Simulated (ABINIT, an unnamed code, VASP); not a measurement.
Code comparison for MoSi2 (P1, 3 atoms in the cell)

Self-consistent single point.

```
MoSi2
1.0
   -1.60500     1.60500     3.92500
    1.60500    -1.60500     3.92500
    1.60500     1.60500    -3.92500
Si Mo
2 1
Direct
  0.65498   0.67219   0.00563
  0.34358   0.34846   0.02831
  0.00144   0.97936   0.96605
```

All programs got the same cell, k-point mesh and kind of occupations (in the unnamed code's words: kpoints.mp_grid.grid = 5 5 7; scf.occupations.method = fermi_dirac; scf.occupations.width = 0.1 eV); potentials, basis and cutoffs are each program's usual ones.

| code | model | pressure (GPa) | largest force (eV/Å) | cutoff |
|---|---|---|---|---|
| VASP | PBE, VASP's PBE PAW potentials (set 64) | 3.56 | 1.716 | 300 eV |
| unnamed code | PBE, default PAW files | 3.66 | 1.701 | default |
| ABINIT | PBE, norm-conserving pseudopotentials (PseudoDojo nc-sr-05 PBE standard) | 3.78 | 1.717 | 80 Ry |

Size of the force on each atom (eV/Å): Sizes of forces hide their directions.

```csv
code,Si1,Si2,Mo3
VASP,1.030,0.791,1.716
unnamed code,1.018,0.788,1.701
ABINIT,1.030,0.793,1.717
```

The spread over the programs that give each value: pressure within 0.22 GPa; largest force within 0.016 eV/Å.

The starting cell has typed, rounded lattice constants, without a prior relaxation at this level. Its atoms were displaced at random from the sites of space group no. 139. On the unnamed code's run: Spin polarisation is off. In the base run, with a pressure of about 4 GPa the cell is away from its equilibrium volume at this level. In the base run, forces exceed 1 eV/Å.

Problem. Why do the programs differ, and what cannot be compared?

Solution. Differences of this kind can come from the potentials, where these differ, and from what each basis and cutoff leave unconverged. The zero of total energies and Fermi levels follows the potentials and each program's conventions, so they are not compared here. The unnamed code's pressure is given at a fixed set of plane waves, as the other plane-wave codes print theirs; with its correction for the finite basis it is 3.70 GPa.

VASP's run is marked for a possible Pulay error in its stress at this cutoff; no cutoff test was made.

Left out of this page: Quantum ESPRESSO, GPAW, CP2K, Elk, FLEUR and SIESTA (not drawn, or without a comparable value).

The unnamed code is an electronic-structure program.

Keys are those of the unnamed code.
